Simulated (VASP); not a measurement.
A convergence study with VASP on CsSnI3 (cubic perovskite): one setting is varied, all else stays as given below, so the limit is that of these other settings. ε∞ is the independent-particle value, without spin–orbit coupling. The 3×3×3 Γ-centred mesh is coarse and misses the R point, where the direct gap is smallest, so ε∞ is converged here with the bands only, not with the k-mesh, and comes out too low.

```
CsSnI3
1.0
    6.22000     0.00000     0.00000
    0.00000     6.22000     0.00000
    0.00000     0.00000     6.22000
Cs Sn I
1 1 3
Direct
  0.00000   0.00000   0.00000
  0.50000   0.50000   0.50000
  0.50000   0.00000   0.50000
  0.00000   0.50000   0.50000
  0.50000   0.50000   0.00000
```

Method: PBE GGA, VASP's PBE PAW potentials (set 64) (plane waves; VASP). The tightest run used: 550 eV cut-off, 3×3×3 Γ-centred mesh, Gaussian smearing of 0.050 eV, potentials Cs_sv Sn_d I.

```tsv
setting	mean ε∞	bands
NBANDS = 23	1.72	23
NBANDS = 24	2.27	24
NBANDS = 26	2.77	26
NBANDS = 30	3.33	30
```

Problem. These are the cheaper rows. Estimate the results at NBANDS = 150, and how far the last row shown lies from them.

Solution. 
```json
[
 {"quantity": "mean ε∞", "tightest run": "4.19", "last row shown is off by": "-0.86"}
]
```

The compound is CsSnI3 in the cubic perovskite structure, the ideal cubic form; the compound distorts at low or room temperature. The cell was not relaxed at this level.
